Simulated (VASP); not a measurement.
Level of theory: PBE GGA, VASP's PBE PAW potentials (set 64) (plane waves; VASP).

The input files of a VASP run:

INCAR:
```
SYSTEM = Sc(100) slab
PREC = Normal
ENCUT = 400
EDIFF = 1E-6
NELM = 100
ALGO = Normal
LREAL = .FALSE.
LASPH = .TRUE.
ISMEAR = 1
SIGMA = 0.1
GGA = PE
LMAXMIX = 4
LWAVE = .FALSE.
LCHARG = .FALSE.
NELMIN = 4
LDIPOL = .TRUE.
IDIPOL = 3
DIPOL = 0.5 0.5 0.5
LVHAR = .TRUE.
LORBIT = 11
```

KPOINTS:
```
Automatic
0
G
 6 8 1
```

### POSCAR
```
Sc(100) slab
1
    5.1593149233     0.0000000000     0.0000000000
    0.0000000000     3.3175405433     0.0000000000
    0.0000000000     0.0000000000    26.5264688541
Sc
8
Direct
  0.2500000000   0.5000000000   0.3598201051
  0.7500000000   0.0000000000   0.3213996339
  0.2500000000   0.0000000000   0.4636483133
  0.7500000000   0.5000000000   0.4246950999
  0.2500000000   0.5000000000   0.5753049001
  0.7500000000   1.0000000000   0.5363516867
  0.2500000000   0.0000000000   0.6786003661
  0.7500000000   0.5000000000   0.6401798949
```

POTCAR, in this order: Sc_sv (PBE.64 set). Program: vasp_std. Read from the step before: WAVECAR.

Task: What will the output report for the number of irreducible k-points (NKPTS), largest plane-wave count, number of space-group operations, FFT grid (NGX, NGY, NGZ)?

Result: 
```
Quantity                                       Result
--------------------------------------  -------------
number of irreducible k-points (NKPTS)             20
largest plane-wave count                         8292
number of space-group operations                    8
FFT grid (NGX, NGY, NGZ)                28 × 16 × 140
```

The cell is a thin slab with vacuum, built from Sc (hcp): (100) face.
